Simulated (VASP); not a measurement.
# Sc2Ta (P4mm) in VASP: relaxation of cell and atoms with PBE

Aim: the relaxation of cell and atoms of Sc2Ta with PBE.

Program: VASP 6.6.1. These are calculated values, not measurements. Logs are shortened: lines on timing, memory, paths and dates and some standing lists are left out, and cuts for length are marked.

### Step 1. The cell of the first run

It takes space group P4mm (No. 99, tetragonal). Conventional cell: a = 2.779 Å, b = 2.779 Å, c = 8.134 Å, α = 90.00°, β = 90.00°, γ = 90.00°. Within 3.1 Å of Sc (site symmetry 4mm) lie 1 Ta at 2.33 Å and 5 Sc at 2.74 to 2.78 Å. Within 3.6 Å of Sc (site symmetry 4mm) lie 5 Sc at 2.74 to 2.78 Å and 1 Ta at 3.07 Å. Within 3.1 Å of Ta (site symmetry 4mm) lie 2 Sc at 2.33 to 3.07 Å and 4 Ta at 2.78 Å.

The cell was generated, and may not be a known phase.

### Step 2. Relaxation of cell and atoms, PBE

Input file INCAR:

```
PREC = Accurate
ENCUT = 500
EDIFF = 1E-7
ISMEAR = 0
SIGMA = 0.2
LREAL = F
LASPH = T
NELM = 120
ALGO = Normal
ISIF = 3
LWAVE = F
LCHARG = F
GGA = PE
IBRION = 2
NSW = 36
EDIFFG = -0.08
GGA_COMPAT = F
NELMIN = 4
```

Input file KPOINTS:

```
regular mesh
0
Gamma
  7 7 3
```

Input file POSCAR:

```
Sc2Ta
1.0
    2.7785715100      0.0000000000      0.0000000000
    0.0000000000      2.7785715100      0.0000000000
    0.0000000000      0.0000000000      8.1336236500
Sc Ta
2 1
Direct
    0.5000000000      0.5000000000      0.3485115800
    0.5000000000      0.5000000000      0.0114179700
    0.5000000000      0.5000000000      0.6344776700
```

Potentials or basis: VASP PAW PBE potentials, release 64 (Sc_sv, Ta_pv).

Launch:

```
$ cat potpaw_PBE.64/Sc_sv/POTCAR potpaw_PBE.64/Ta_pv/POTCAR > POTCAR
$ mpirun -np 1 vasp_std > vasp.out
```

OUTCAR:

```text
PREC = Accurate
   ENCUT = 500
   EDIFF = 1E-7
   ISMEAR = 0
   LREAL = F
   LASPH = T
   NELM = 120
   ISIF = 3
   GGA = PE
   IBRION = 2
   NSW = 36
   EDIFFG = -0.08
   NELMIN = 4

 ion  position               nearest neighbor table
   1  0.500  0.500  0.349-   3 2.33   2 2.74
   2  0.500  0.500  0.011-   1 2.74   3 3.07
   3  0.500  0.500  0.634-   1 2.33   2 3.07

  LATTYP: Found a simple tetragonal cell.
 ALAT       =     2.7785715100
 C/A-ratio  =     2.9272680659

  Lattice vectors:

 A1 = (   2.7785715100,   0.0000000000,   0.0000000000)
 A2 = (   0.0000000000,   2.7785715100,   0.0000000000)
 A3 = (   0.0000000000,   0.0000000000,   8.1336236500)

Analysis of symmetry for initial positions (statically):
=====================================================================
 Subroutine PRICEL returns:
 Original cell was already a primitive cell.

 Routine SETGRP: Setting up the symmetry group for a
 simple tetragonal supercell.

 Subroutine GETGRP returns: Found  8 space group operations
 (whereof  8 operations were pure point group operations)
 out of a pool of 16 trial point group operations.

The static configuration has the point symmetry C_4v.

Analysis of symmetry for dynamics (positions and initial velocities):
=====================================================================
 Subroutine PRICEL returns:
 Original cell was already a primitive cell.

 Routine SETGRP: Setting up the symmetry group for a
 simple tetragonal supercell.

 Subroutine GETGRP returns: Found  8 space group operations
 (whereof  8 operations were pure point group operations)
 out of a pool of 16 trial point group operations.

The dynamic configuration has the point symmetry C_4v.

 Subroutine INISYM returns: Found  8 space group operations
 (whereof  8 operations are pure point group operations),
 and found     1 'primitive' translations

----------------------------------------------------------------------------------------

                                     Primitive cell

  volume of cell :      62.7953

  direct lattice vectors                    reciprocal lattice vectors
     2.778571510  0.000000000  0.000000000     0.359897162  0.000000000  0.000000000
     0.000000000  2.778571510  0.000000000     0.000000000  0.359897162  0.000000000
     0.000000000  0.000000000  8.133623650     0.000000000  0.000000000  0.122946431

  length of vectors
[... 95 lines left out ...]
   EFERMI_NEDOS =   21; number of points for ismear=-14 and -15
   IALGO  =     38    algorithm
   IMIX   =      4    mixing-type and parameters
     AMIX     =   0.40;   BMIX     =  1.00
     AMIX_MAG =   1.60;   BMIX_MAG =  1.00
  volume/ion in A,a.u.               =      20.93       141.25
  Fermi-wavevector in a.u.,A,eV,Ry     =   1.321104  2.496525 23.746469  1.745316
  Thomas-Fermi vector in A             =   2.450882
   LORBIT       =      0    0 simple, 1 ext, 2 COOP (PROOUT), +10 PAW based schemes
   GGA     = PE    functional components
   LHFCALC =     F    Hartree Fock is set to
   AEXX    =    0.0000 exact exchange contribution
   IVDW    =     0    specifies the selected vdW correction
   LEPSILON=     F    determine dielectric tensor
   LRPA    =     F    only Hartree local field effects (RPA)
 conjugate gradient relaxation of ions
 non-spin polarized calculation
 Gauss-broadening in eV      SIGMA  =   0.20
  energy-cutoff  :      500.00
  volume of cell :       62.80
 maximum number of plane-waves:      1611
   NGX = 11   NGY = 11   NGZ = 29

--------------------------------------- Ionic step        1  -------------------------------------------

 number of electron      32.9999993 magnetization

 Free energy of the ion-electron system (eV)
  ---------------------------------------------------
  ext. energy  EPLUGINS =         0.00000000
  ---------------------------------------------------
  free energy    TOTEN  =       -20.69606055 eV

  energy without entropy =      -20.60621562  energy(sigma->0) =      -20.65113808

------------------------ aborting loop because EDIFF is reached ----------------------------------------

  FORCE on cell =-STRESS in cart. coord.  units (eV):
  Direction    XX          YY          ZZ          XY          YZ          ZX
  --------------------------------------------------------------------------------------
  -------------------------------------------------------------------------------------
  Total        3.2567622      3.2567622      5.9682342      0.0000000     -0.0000000      0.0000000
  in kB       83.0939503     83.0939503    152.2752100      0.0000000     -0.0000000      0.0000000
  external PRESSURE =     106.1543702 kB  Pullay stress =       0.0000000 kB
[... 24 lines left out ...]
--------------------------------------- Ionic step        2  -------------------------------------------

 number of electron      32.9999994 magnetization

 E-fermi :   3.4037     XC(G=0): -10.0648

 val. band max:        3.4008506966   @ k =   0.2857   0.0000   0.3333
 cond. band min:       3.4223463298   @ k =   0.4286   0.4286   0.0000
 fundamental gap:      0.0214956332
 Fermi energy:         3.4037333214

 k-point     1 :       0.0000    0.0000    0.0000
  band No.  band energies     occupation
      1     -46.2071      2.00000
      2     -46.0716      2.00000
      3     -30.9860      2.00000
      4     -30.6103      2.00000
      5     -30.6103      2.00000
      6     -24.9177      2.00000
[... 516 lines left out ...]
  FREE ENERGIE OF THE ION-ELECTRON SYSTEM (eV)
  ---------------------------------------------------
  free  energy   TOTEN  =       -21.2530930080 eV

  energy  without entropy=      -21.1130787609  energy(sigma->0) =      -21.18308588

[... ionic steps 4 to 9 ...]

--------------------------------------- Ionic step       10  -------------------------------------------

 number of electron      33.0000008 magnetization

------------------------ aborting loop because EDIFF is reached ----------------------------------------
[... 69 lines left out ...]
--------------------------------------- Ionic step       12  -------------------------------------------

 number of electron      33.0000010 magnetization

 Free energy of the ion-electron system (eV)
  ---------------------------------------------------
  ext. energy  EPLUGINS =         0.00000000
  ---------------------------------------------------
  free energy    TOTEN  =       -21.45805791 eV

  energy without entropy =      -21.36187881  energy(sigma->0) =      -21.40996836

 E-fermi :   3.9165     XC(G=0): -10.4199

 val. band max:        3.9142129898   @ k =   0.2857   0.2857   0.0000
 cond. band min:       3.9568629042   @ k =   0.4286   0.4286   0.0000
 fundamental gap:      0.0426499144
 Fermi energy:         3.9164538660

 k-point     1 :       0.0000    0.0000    0.0000
  band No.  band energies     occupation
      1     -45.4475      2.00000
      2     -45.4146      2.00000
      3     -30.1092      2.00000
      4     -29.7088      2.00000
      5     -29.7088      2.00000
      6     -24.1792      2.00000
[... 479 lines left out ...]
  FREE ENERGIE OF THE ION-ELECTRON SYSTEM (eV)
  ---------------------------------------------------
  free  energy   TOTEN  =       -21.4580579109 eV

  energy  without entropy=      -21.3618788142  energy(sigma->0) =      -21.40996836

 reached required accuracy - stopping structural energy minimisation
```

OSZICAR:

```text
N       E                     dE             d eps       ncg     rms          rms(c)
DAV:   1     0.569923293681E+03    0.56992E+03   -0.15945E+04   800   0.171E+03
DAV:   2     0.898047165717E+01   -0.56094E+03   -0.55551E+03  1024   0.735E+02
[... 152 lines left out ...]
DAV:   4    -0.214599502174E+02   -0.78396E-04   -0.26921E-02  1220   0.129E+00    0.295E-01
DAV:   5    -0.214580348565E+02    0.19154E-02   -0.92731E-03  1228   0.744E-01    0.632E-02
DAV:   6    -0.214580505590E+02   -0.15703E-04   -0.27496E-04  1136   0.168E-01    0.304E-02
DAV:   7    -0.214580571093E+02   -0.65502E-05   -0.32940E-05  1208   0.645E-02    0.584E-03
DAV:   8    -0.214580578817E+02   -0.77243E-06   -0.25914E-06  1228   0.179E-02    0.289E-03
DAV:   9    -0.214580579109E+02   -0.29249E-07   -0.14368E-07   632   0.426E-03
  12 F= -.21458058E+02 E0= -.21409968E+02  d E =-.788798E-03
```

It used 300 s of CPU time on 1 thread of Intel Xeon 8481C, on a shared host.

What came out:

* Free energy: -21.4581 eV
* Relaxed volume: 23.28 Å³/atom
* Relaxed cell: a = 2.892 Å, b = 2.892 Å, c = 8.347 Å, α = 90.00°, β = 90.00°, γ = 90.00°
* Space group after relaxing (to 0.1 Å): P4/mmm (No. 123)
* Energy gained by relaxing: 254.0 meV/atom
* Ionic steps: 12
* Pressure after relaxing: 0.2 GPa
* Largest force after relaxing: 0.039 eV/Å
* Band gap on the k mesh: zero (an odd number of electrons rules out a gap without spin polarisation)

Forces on the atoms (eV/Å):
```
Sc   0.000  0.000 -0.003
Sc   0.000  0.000 -0.036
Ta   0.000  0.000  0.039
```

The path:
```tsv
step	energy change (eV)	largest force (eV/Å)	pressure (GPa)	volume (Å³)
1	0.0000	3.5608	10.62	62.80
2	-0.4879	0.9551	-5.08	76.22
3	-0.5570	1.0150	-1.75	71.77
4	-0.6625	0.8212	-0.62	70.11
5	-0.7323	0.1926	2.65	67.00
6	-0.7368	0.2991	1.68	67.76
7	-0.7374	0.2409	1.91	67.57
8	-0.7553	0.2682	-0.10	70.02
9	-0.7569	0.2034	0.31	69.47
10	-0.7607	0.1253	-0.09	69.96
11	-0.7612	0.0896	-0.27	70.19
12	-0.7620	0.0393	0.15	69.83
```

Final structure:
```
Sc Ta
1.0
     2.89225    0.00000    0.00000
     0.00000    2.89225    0.00000
     0.00000    0.00000    8.34729
Sc Ta
2 1
Cartesian
  1.4461 1.4461 2.8582
  1.4461 1.4461 8.2438
  1.4461 1.4461 5.5459
```

Levels at points of the mesh, in eV from the Fermi level:
```tsv
k point	band 13	band 14	band 15	band 16	band 17	band 18	band 19	band 20
(0.00, 0.00, 0.00)	-3.68	-2.87	-1.71	-1.10	-0.21	-0.04	0.19	0.76
```

Caveat: the highest band is partly filled, so the run has too few bands; spin-orbit coupling is left out, which moves the levels of the heavy elements; the relaxation stopped at a loose force limit of 0.08 eV/Å, so its end isn't a converged minimum.

The gap in the log of VASP goes by the Fermi energy; the results here count the filled bands.